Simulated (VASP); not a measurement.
VASP runs on Pd (fcc) share one base input (PBE GGA, plane waves, VASP's PBE PAW potentials (set 64)) and change the settings named in each case.

POSCAR:
```
Pd
1
    0.0000000000     1.9450000000     1.9450000000
    1.9450000000     0.0000000000     1.9450000000
    1.9450000000     1.9450000000     0.0000000000
Pd
1
Direct
  0.0000000000   0.0000000000   0.0000000000
```

### INCAR
```
SYSTEM = Pd
PREC = Accurate
ENCUT = 400
EDIFF = 1E-6
NELM = 100
ALGO = Normal
LREAL = .FALSE.
LASPH = .TRUE.
ISMEAR = 1
SIGMA = 0.1
GGA = PE
LMAXMIX = 4
LWAVE = .FALSE.
LCHARG = .FALSE.
ISIF = 2
```

File KPOINTS:
```
Automatic mesh
0
Gamma
14 14 14
0 0 0
```

POTCAR, in this order: Pd (PBE.64 set). Program: vasp_std.

```
change                      E(σ→0) (eV/atom)  pressure (GPa)  −TS (eV)
--------------------------  ----------------  --------------  --------
base run                             -5.1921            6.97   -0.0017
ISMEAR = 0, SIGMA = 0.3                  ___             ___       ___
SIGMA = 0.5                          -5.2038            7.15   -0.0419
ISMEAR = 2, SIGMA = 0.02             -5.1923            6.94    0.0000
ISMEAR = 0, SIGMA = 0.05             -5.1922            6.98   -0.0041
ISMEAR = 0, SIGMA = 0.02             -5.1923            6.94   -0.0006
ISMEAR = -1, SIGMA = 0.01            -5.1923            6.94   -0.0010
ISMEAR = -5, SIGMA removed           -5.1997            6.95    0.0000
ISMEAR = -4, SIGMA removed           -5.1750            7.32    0.0000
```

Problem. Some entries are withheld; supply them.

Solution. 
- ISMEAR = 0, SIGMA = 0.3, E(σ→0) (eV/atom): -5.2028
- ISMEAR = 0, SIGMA = 0.3, pressure (GPa): 7.47
- ISMEAR = 0, SIGMA = 0.3, −TS (eV): -0.0902

Left out are runs that ran out of time, are held back, or changed the cell or the kind of run, fixed moments of cells without a moment, rows past the twelfth, gaps on odd meshes, pressures of charged cells and columns that move by less than the noise.

The compound is Pd in the fcc structure. The cell was not relaxed at this level.
